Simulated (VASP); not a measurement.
Consider the following.

```
CELL_PARAMETERS angstrom
      1.79167    -3.10326     0.00000
      1.79167     3.10326     0.00000
      0.00000     0.00000     5.63897
ATOMIC_POSITIONS crystal
  Tl 0.33333 0.66667 0.22340
  Tl 0.66667 0.33333 0.75000
```

The numbers are results of PBE GGA, VASP's PBE PAW potentials (set 64) (plane waves; VASP 6.6.1), not measurements. Settings: 480 eV cut-off, 12×12×6 Γ-centred mesh, first-order Methfessel-Paxton smearing of 0.10 eV, potentials Tl_d.

Problem. Give the force on each atom (eV/Å).

Solution. 
```csv
atom,Fx,Fy,Fz
Tl1,0.000,0.000,0.393
Tl2,0.000,0.000,-0.393
```

Problem. Give the stress tensor in GPa (positive for a compressed cell).

Solution. 
```
0.32  0.00  0.00
0.00  0.32  0.00
0.00  0.00  0.31
```
The pressure is its mean diagonal, 0.32 GPa.

The compound is Tl in the hcp structure. This cell was strained or had an atom moved on purpose.
